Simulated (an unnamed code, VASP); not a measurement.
# Ge3H: VASP beside the unnamed code, part 2 of 2

Wanted: the spread between two codes on one cell, functional and k mesh. The cell is taken from a series of runs on this material, whose earlier steps may have relaxed, scaled, displaced or heated it; both programs get it as it stands.

VASP 6.6.1 and the unnamed code.

So far: The starting structure; the unnamed code: single point, PBEsol, spin-orbit coupling.

### Step 3. VASP: single point, PBEsol, spin-orbit coupling

Level of this step: PBEsol, spin-orbit coupling; plane waves and PAW (Ge_d, H) (VASP).

The same cell, functional, mesh and smearing now go to VASP, with its own data sets.

Lines of VASP's logs that name or quote its potential files are left out.

INCAR reads:

```
SYSTEM = Ge3H
PREC = Accurate
ENCUT = 410
EDIFF = 1E-06
NELM = 200
ISMEAR = -1
SIGMA = 0.02
LREAL = .FALSE.
ALGO = Normal
GGA = PS
LNONCOLLINEAR = .TRUE.
MAGMOM = 0 0 0 0 0 0 0 0 0 0 0 0 0 0 0 0 0 0 0 0 0 0 0 0 0 0 0 0 0 0 0 0 0 0 0 0 0 0 0 0 0 0 0 0 0 0 0 0
NBANDS = 212
GGA_COMPAT = .FALSE.
LASPH = .TRUE.
LSORBIT = .TRUE.
LORBIT = 11
LWAVE = .FALSE.
LCHARG = .FALSE.
ISIF = 2
LDIPOL = .TRUE.
IDIPOL = 3
DIPOL = 0.5 0.5 0.5
LVHAR = .TRUE.
EFERMI = MIDGAP
NELMDL = -8
```

POSCAR reads:

```
Ge3H
1.0
    4.0008101680      0.0000000000      0.0000000000
    0.0000000000      4.0008101680      0.0000000000
    0.0000000000      0.0000000000     57.9000000000
Ge H
12 4
Direct
    0.0000000000      0.0000000000      0.3661736490
    0.0000000000      0.5000000000      0.3900647098
    0.5000000000      0.5000000000      0.4144551672
    0.5000000000      0.0000000000      0.4388543151
    0.0000000000      0.0000000000      0.4633043648
    0.0000000000      0.5000000000      0.4877660113
    0.5000000000      0.5000000000      0.5122339887
    0.5000000000      0.0000000000      0.5366956352
    0.0000000000      0.0000000000      0.5611456849
    0.0000000000      0.5000000000      0.5855448328
    0.5000000000      0.5000000000      0.6099352902
    0.5000000000      0.0000000000      0.6338263510
    0.3048298095      0.0000000000      0.3500164872
    0.6951701905      0.0000000000      0.3500164872
    0.1951701905      0.0000000000      0.6499835128
    0.8048298095      0.0000000000      0.6499835128
```

KPOINTS reads:

```
Automatic mesh
0
Gamma
6 6 1
0 0 0
```

PAW data sets: Ge_d and H (PBE family, release 64).

Run with:

```bash
export OMP_NUM_THREADS=3
mpirun -np 1 vasp_ncl
```

Numbers of over 12 decimals in the logs are rounded to 6 here.

The program printed:

```text
[banner, memory and clock lines left out]
running    1 mpi-ranks, on    1 nodes
 distrk:  each k-point on    1 cores,    1 groups
 distr:  one band on    1 cores,    1 groups
 Offloading initialized ...    1 GPUs detected
 POSCAR found type information on POSCAR GeH
 POSCAR found :  2 types and      16 ions
|                                                                             |
|               ----> ADVICE to this user running VASP <----                  |
|                                                                             |
|     You enforced a specific xc type in the INCAR file but a different       |
|     [... a line on the potential file left out ...]
|     I HOPE YOU KNOW WHAT YOU ARE DOING!                                     |
|                                                                             |

 LDA part: xc-table for (Slater+PW92), standard interpolation
|                                                                             |
|           W    W    AA    RRRRR   N    N  II  N    N   GGGG   !!!           |
|           W    W   A  A   R    R  NN   N  II  NN   N  G    G  !!!           |
|           W    W  A    A  R    R  N N  N  II  N N  N  G       !!!           |
|           W WW W  AAAAAA  RRRRR   N  N N  II  N  N N  G  GGG   !            |
|           WW  WW  A    A  R   R   N   NN  II  N   NN  G    G                |
|           W    W  A    A  R    R  N    N  II  N    N   GGGG   !!!           |
|                                                                             |
|     One of the lattice vectors is very long (>50 A), but AMIN is rather     |
|     large. This can spoil convergence since charge sloshing might occur     |
|     along the long lattice vector. If problems with convergence are         |
|     observed, try to decrease AMIN to a smaller value (e.g. 0.01).          |
|     Note: This warning only applies if the self-consistency cycle is        |
|     used.                                                                   |
|                                                                             |

 POSCAR, INCAR and KPOINTS ok, starting setup
 FFT: planning ... GRIDC
 FFT: planning ... GRID_SOFT
 FFT: planning ... GRID
 WAVECAR not read
 entering main loop
       N       E                     dE             d eps       ncg     rms          rms(c)
DAV:   1     0.186244264961E+04    0.18624E+04   -0.75949E+04  7808   0.236E+03
DAV:   2     0.277869522463E+03   -0.15846E+04   -0.15314E+04  8728   0.567E+02
DAV:   3    -0.424745100528E+02   -0.32034E+03   -0.31047E+03  9404   0.221E+02
DAV:   4    -0.716709643911E+02   -0.29196E+02   -0.28906E+02  7704   0.748E+01
DAV:   5    -0.729718802551E+02   -0.13009E+01   -0.12982E+01  9392   0.165E+01
DAV:   6    -0.730098490220E+02   -0.37969E-01   -0.37947E-01  8808   0.259E+00
DAV:   7    -0.730112389562E+02   -0.13899E-02   -0.13898E-02  9536   0.487E-01
DAV:   8    -0.730113022491E+02   -0.63293E-04   -0.63290E-04 10216   0.887E-02    0.978E+00
DAV:   9    -0.717157312455E+02    0.12956E+01   -0.32892E-01  7972   0.836E+00    0.571E+00
DAV:  10    -0.711505817952E+02    0.56515E+00   -0.17841E+00  7380   0.891E+00    0.102E+00
DAV:  11    -0.711636707730E+02   -0.13089E-01   -0.30430E-01  7684   0.515E+00    0.678E-01
DAV:  12    -0.711572826371E+02    0.63881E-02   -0.31279E-02  8548   0.156E+00    0.403E-01
DAV:  13    -0.711582315362E+02   -0.94890E-03   -0.22172E-02  7604   0.214E+00    0.180E-01
DAV:  14    -0.711585747583E+02   -0.34322E-03   -0.44688E-03  8408   0.154E+00    0.823E-02
[...]
DAV:  25    -0.711603605121E+02   -0.18189E-04   -0.81473E-07  5164   0.124E-02    0.996E-04
DAV:  26    -0.711603836138E+02   -0.23102E-04   -0.78478E-07  5048   0.109E-02    0.666E-04
DAV:  27    -0.711604018998E+02   -0.18286E-04   -0.54733E-07  5000   0.681E-03    0.673E-04
DAV:  28    -0.711604068159E+02   -0.49161E-05   -0.15588E-07  4908   0.444E-03    0.375E-04
DAV:  29    -0.711604101451E+02   -0.33292E-05   -0.11054E-07  4696   0.318E-03    0.126E-04
DAV:  30    -0.711604121564E+02   -0.20112E-05   -0.48931E-08  4712   0.159E-03    0.126E-04
DAV:  31    -0.711604137154E+02   -0.15590E-05   -0.33827E-08  4632   0.194E-03    0.563E-05
DAV:  32    -0.711604141843E+02   -0.46892E-06   -0.14871E-08  4636   0.769E-04
   1 F= -.71160414E+02 E0= -.71160414E+02  d E =-.142396E-07  mag=    -0.0000    -0.0000    -0.0000
```

Hardware: 1 × NVIDIA H100 80GB HBM3 (shared with other runs) with 1 MPI rank × 3 threads of AMD EPYC 7R13 (Zen 3), shared host.

OUTCAR, selected parts (step 3):

```text
ion  position               nearest neighbor table
   1  0.000  0.000  0.366-  13 1.54  14 1.54   2 2.43   2 2.43
   2  0.000  0.500  0.390-   1 2.43   1 2.43   3 2.45   3 2.45
   3  0.500  0.500  0.414-   2 2.45   2 2.45   4 2.45   4 2.45
   4  0.500  0.000  0.439-   3 2.45   3 2.45   5 2.45   5 2.45
   5  0.000  0.000  0.463-   4 2.45   4 2.45   6 2.45   6 2.45
   6  0.000  0.500  0.488-   5 2.45   5 2.45   7 2.45   7 2.45
   7  0.500  0.500  0.512-   8 2.45   8 2.45   6 2.45   6 2.45
   8  0.500  0.000  0.537-   9 2.45   9 2.45   7 2.45   7 2.45
   9  0.000  0.000  0.561-  10 2.45  10 2.45   8 2.45   8 2.45
  10  0.000  0.500  0.586-  11 2.45  11 2.45   9 2.45   9 2.45
  11  0.500  0.500  0.610-  12 2.43  12 2.43  10 2.45  10 2.45
  12  0.500  0.000  0.634-  15 1.54  16 1.54  11 2.43  11 2.43
  13  0.305  0.000  0.350-   1 1.54
  14  0.695  0.000  0.350-   1 1.54
  15  0.195  0.000  0.650-  12 1.54
  16  0.805  0.000  0.650-  12 1.54

  LATTYP: Found a simple tetragonal cell.
 ALAT       =     4.0008101680
 C/A-ratio  =    14.4720687982

 Subroutine GETGRP returns: Found  8 space group operations
 (whereof  4 operations were pure point group operations)

The static configuration has the point symmetry C_2v.
 The point group associated with its full space group is D_2h.

 Found     16 irreducible k-points:

   k-points           NKPTS =     16   k-points in BZ     NKDIM =     16   number of bands    NBANDS=    212

   dimension x,y,z NGX =    28 NGY =   28 NGZ =  384
   dimension x,y,z NGXF=    56 NGYF=   56 NGZF=  768

   ENCUT  =  410.0 eV  30.13 Ry    5.49 a.u.   6.61  6.61 95.59*2*pi/ulx,y,z

   NELECT =     172.0000    total number of electrons

 k-points in reciprocal lattice and weights: Automatic mesh
   0.00000000  0.00000000  0.00000000       0.028
   0.16666667  0.00000000  0.00000000       0.056
   0.00000000  0.16666667  0.00000000       0.056
   0.33333333  0.00000000  0.00000000       0.056
   0.00000000  0.33333333  0.00000000       0.056
   0.50000000  0.00000000  0.00000000       0.028
   0.00000000  0.50000000  0.00000000       0.028
   0.16666667  0.16666667  0.00000000       0.111
   0.33333333  0.16666667  0.00000000       0.111
[...]
-0.33333333  0.50000000  0.00000000       0.056
   0.50000000  0.50000000  0.00000000       0.028

 dipolmoment           0.000000      0.000000      0.000000 electrons x Angstroem

 average (electrostatic) potential at core
       1 -80.2031       2 -80.4023       3 -80.4396       4 -80.4381       5 -80.4408
       6 -80.4414       7 -80.4414       8 -80.4408       9 -80.4381      10 -80.4396
      11 -80.4023      12 -80.2031      13 -38.0306      14 -38.0306      15 -38.0306
      16 -38.0306

 E-fermi :  -1.3121

 k-point     1 :       0.0000    0.0000    0.0000
  band No.  band energies     occupation
    ...
    168      -2.2720      1.00000
    169      -1.7634      1.00000
    170      -1.7634      1.00000
    171      -1.6066      1.00000
    172      -1.6066      1.00000
    173      -1.0154      0.00000
    174      -1.0154      0.00000
    175      -0.8193      0.00000
    176      -0.8193      0.00000
    177      -0.8095      0.00000
    ...

 k-point     2 :       0.1667    0.0000    0.0000
  band No.  band energies     occupation
    ...
    168      -2.3150      1.00000
    169      -2.1640      1.00000
    170      -2.1640      1.00000
    171      -1.7803      1.00000
    172      -1.7803      1.00000
    173      -0.4888      0.00000
    174      -0.4888      0.00000
    175      -0.2845      0.00000
    176      -0.2845      0.00000
    177      -0.2750      0.00000
    ...

 k-point     3 :       0.0000    0.1667    0.0000
  band No.  band energies     occupation
    ...
    168      -2.3478      1.00000
    169      -2.2271      1.00000
    170      -2.2271      1.00000
    171      -1.7885      1.00000
    172      -1.7885      1.00000
    173      -0.4597      0.00000
    174      -0.4597      0.00000
    175      -0.3365      0.00000
    176      -0.3365      0.00000
    177      -0.2530      0.00000
    ...

  Total        4.1117379      0.0052951     -0.9596811      0.0000000      0.0000000      0.0000000
  in kB        7.1082313      0.0091539     -1.6590637      0.0000000      0.0000000      0.0000000
  external PRESSURE =       1.8194405 kB  Pullay stress =       0.0000000 kB

  energy-cutoff  :      410.00
  volume of cell :      926.78
      direct lattice vectors                 reciprocal lattice vectors
     4.000810168  0.000000000  0.000000000     0.249949375  0.000000000  0.000000000
     0.000000000  4.000810168  0.000000000     0.000000000  0.249949375  0.000000000
     0.000000000  0.000000000 57.900000000     0.000000000  0.000000000  0.017271157

 POSITION                                       TOTAL-FORCE (eV/Angst)
 -----------------------------------------------------------------------------------
      0.00000      0.00000     21.20145         0.000000      0.000000     -0.020180
      0.00000      2.00041     22.58475         0.000000      0.000000      0.001313
      2.00041      2.00041     23.99695         0.000000      0.000000     -0.003862
      2.00041      0.00000     25.40966         0.000000      0.000000     -0.000394
      0.00000      0.00000     26.82532         0.000000      0.000000      0.002043
      0.00000      2.00041     28.24165         0.000000      0.000000      0.001639
      2.00041      2.00041     29.65835         0.000000      0.000000     -0.001639
      2.00041      0.00000     31.07468         0.000000      0.000000     -0.002043
      0.00000      0.00000     32.49034         0.000000      0.000000      0.000394
      0.00000      2.00041     33.90305         0.000000      0.000000      0.003862
      2.00041      2.00041     35.31525         0.000000      0.000000     -0.001313
      2.00041      0.00000     36.69855         0.000000      0.000000      0.020180
      1.21957      0.00000     20.26595        -0.015415      0.000000      0.011525
      2.78124      0.00000     20.26595         0.015415      0.000000      0.011525
      0.78084      0.00000     37.63405         0.015415      0.000000     -0.011525
      3.21997      0.00000     37.63405        -0.015415      0.000000     -0.011525
 -----------------------------------------------------------------------------------
    total drift:                                0.000000      0.000000      0.000000

  FREE ENERGIE OF THE ION-ELECTRON SYSTEM (eV)
  ---------------------------------------------------
  free  energy   TOTEN  =       -71.1604141843 eV

  energy  without entropy=      -71.1604141701  energy(sigma->0) =      -71.16041418

 vacuum level on the upper side and lower side of the slab         2.703         2.703

 Spin-Orbit-Coupling matrix elements
 Ion:    1  E_soc:     -0.0180009
 Ion:    2  E_soc:     -0.0181152
 Ion:    3  E_soc:     -0.0181742
 Ion:    4  E_soc:     -0.0182006
 Ion:    5  E_soc:     -0.0182259
 Ion:    6  E_soc:     -0.0182387
 Ion:    7  E_soc:     -0.0182387
 Ion:    8  E_soc:     -0.0182259
 Ion:    9  E_soc:     -0.0182006
 Ion:   10  E_soc:     -0.0181742
 Ion:   11  E_soc:     -0.0181152
 Ion:   12  E_soc:     -0.0180009
 Ion:   13  E_soc:      0.0000001
 Ion:   14  E_soc:      0.0000001
 Ion:   15  E_soc:      0.0000001
 Ion:   16  E_soc:      0.0000001

 total charge
# of ion       s       p       d       tot
------------------------------------------
    1        1.104   1.415  10.051  12.570
    2        1.115   1.289  10.022  12.426
    3        1.121   1.266  10.024  12.412
    4        1.124   1.264  10.024  12.412
    5        1.125   1.261  10.024  12.410
    6        1.125   1.261  10.024  12.410
    7        1.125   1.261  10.024  12.410
    8        1.125   1.261  10.024  12.410
    9        1.124   1.264  10.024  12.412
   10        1.121   1.266  10.024  12.412
   11        1.115   1.289  10.022  12.426
   12        1.104   1.415  10.051  12.570
   13        0.535   0.016   0.000   0.551
   14        0.535   0.016   0.000   0.551
   15        0.535   0.016   0.000   0.551
   16        0.535   0.016   0.000   0.551
--------------------------------------------------
tot         15.570  15.576 120.337 151.483

 magnetization (x)
# of ion       s       p       d       tot
------------------------------------------
    1        0.000   0.000   0.000   0.000
    2        0.000   0.000   0.000   0.000
    3        0.000   0.000   0.000   0.000
    4        0.000   0.000   0.000   0.000
    5        0.000   0.000   0.000   0.000
    6        0.000   0.000   0.000   0.000
    7        0.000   0.000   0.000   0.000
    8        0.000   0.000   0.000   0.000
    9        0.000   0.000   0.000   0.000
   10        0.000   0.000   0.000   0.000
   11        0.000   0.000   0.000   0.000
   12        0.000   0.000   0.000   0.000
   13        0.000   0.000   0.000   0.000
   14        0.000   0.000   0.000   0.000
   15        0.000   0.000   0.000   0.000
   16        0.000   0.000   0.000   0.000
--------------------------------------------------
tot          0.000   0.000   0.000   0.000

 magnetization (y)
# of ion       s       p       d       tot
------------------------------------------
    1        0.000   0.000   0.000   0.000
    2        0.000   0.000   0.000   0.000
    3        0.000   0.000   0.000   0.000
    4        0.000   0.000   0.000   0.000
    5        0.000   0.000   0.000   0.000
    6        0.000   0.000   0.000   0.000
    7        0.000   0.000   0.000   0.000
    8        0.000   0.000   0.000   0.000
    9        0.000   0.000   0.000   0.000
   10        0.000   0.000   0.000   0.000
   11        0.000   0.000   0.000   0.000
   12        0.000   0.000   0.000   0.000
   13       -0.000   0.000   0.000   0.000
   14        0.000  -0.000   0.000  -0.000
   15       -0.000   0.000   0.000   0.000
   16        0.000  -0.000   0.000  -0.000
--------------------------------------------------
tot          0.000   0.000   0.000   0.000

 magnetization (z)
# of ion       s       p       d       tot
------------------------------------------
    1        0.000   0.000   0.000   0.000
    2        0.000   0.000   0.000   0.000
    3        0.000   0.000   0.000   0.000
    4        0.000   0.000   0.000   0.000
    5        0.000   0.000   0.000   0.000
    6        0.000   0.000   0.000   0.000
    7        0.000   0.000   0.000   0.000
    8        0.000   0.000   0.000   0.000
    9        0.000   0.000   0.000   0.000
   10        0.000   0.000   0.000   0.000
   11        0.000   0.000   0.000   0.000
   12        0.000   0.000   0.000   0.000
   13        0.000   0.000   0.000   0.000
   14        0.000   0.000   0.000   0.000
   15        0.000   0.000   0.000   0.000
   16        0.000   0.000   0.000   0.000
--------------------------------------------------
tot          0.000   0.000   0.000   0.000

[... 3 further parts left out ...]
```

### Step 4. Comparison

Known differences besides the potentials themselves: spin-orbit coupling enters by fully relativistic files in the unnamed code and inside the spheres in VASP; the unnamed code cuts the interaction across the vacuum, VASP repeats the sheet with a dipole correction (LDIPOL); the cutoff is 420 eV in the unnamed code and 410 eV in VASP; the unnamed code makes its cores anew for this functional, VASP keeps those of its PBE data sets. Total energies have different zeros and are not compared.

Both answers:

```
              quantity  unnamed  VASP  difference
gap on the k mesh (eV)   0.584  0.591      -0.007
```

A gap on the mesh is an upper bound, since the band edges may lie between its points. Where the cell holds vacuum, a pressure given here is an average over it and none of the material.

### Step 5. Summary of results

```json
{
 "difference in gap on the k mesh (single point, PBEsol, spin-orbit coupling)": "-0.0073 eV"
}
```

What this shows: The difference in gap on the k mesh is -0.0073 eV (single point, PBEsol, spin-orbit coupling), within the 0.08 eV picked in this series as the mark of a large difference. Such differences can come from data sets, numerical settings and the points named under the comparisons, not from the functional's error against experiment.

[Lines on the potential files, build, host, timing and source positions are cut from VASP's logs without a mark.]

[Logs are printed without paths, hosts, clocks, repeated set-up lines and the standing remarks that a program may print on its own settings, such as how far it seeks lower states.]

[Hosts, paths, dates, database ids (printed as entryN), source tags and the programs' standing remarks are cut or masked in the printed files.]

[VASP runs that did not converge can be left out without a line of their own.]
